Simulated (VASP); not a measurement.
MgSe (rock salt): the bulk modulus from VASP (plane waves, PAW) at several levels of theory. Static lattice, third-order Birch-Murnaghan fit over five volumes.

```json
[
 {"level": "LDA", "bulk modulus (GPa)": "70.4"},
 {"level": "PBE", "bulk modulus (GPa)": "61.1"},
 {"level": "PBEsol", "bulk modulus (GPa)": "65.4"},
 {"level": "RPBE", "bulk modulus (GPa)": "57.2"},
 {"level": "AM05", "bulk modulus (GPa)": "63.7"},
 {"level": "PBE-D3(BJ)", "bulk modulus (GPa)": "67.8"},
 {"level": "PBE-D4", "bulk modulus (GPa)": "66.7"},
 {"level": "optB88-vdW", "bulk modulus (GPa)": "63.0"},
 {"level": "rev-vdW-DF2", "bulk modulus (GPa)": "63.3"},
 {"level": "revTPSS", "bulk modulus (GPa)": "64.3"},
 {"level": "SCAN", "bulk modulus (GPa)": "67.6"},
 {"level": "r2SCAN", "bulk modulus (GPa)": "67.1"},
 {"level": "r2SCAN+rVV10", "bulk modulus (GPa)": "68.7"},
 {"level": "HSEsol", "bulk modulus (GPa)": "70.3"},
 {"level": "PBE0", "bulk modulus (GPa)": "67.3"}
]
```

The cell of the LDA run:

Space group Fm-3m (No. 225); a = b = c = 5.384 Å, α = β = γ = 90.00°

```tsv
atom	site	symmetry	x	y	z
Mg	4a	m-3m	0.0000	0.0000	0.0000
Se	4b	m-3m	0.5000	0.5000	0.5000
```
(The calculation used a cell of 2 atoms; values per cell refer to that cell.)

Only levels that ran to the end are used. Left out are those held back, those with too coarse a band path, GW runs whose mesh misses a band edge, hybrids' fits of cells that aren't cubic and levels without matching references; a question may draw on a part of the rest.

The compound is MgSe in the rock salt structure.
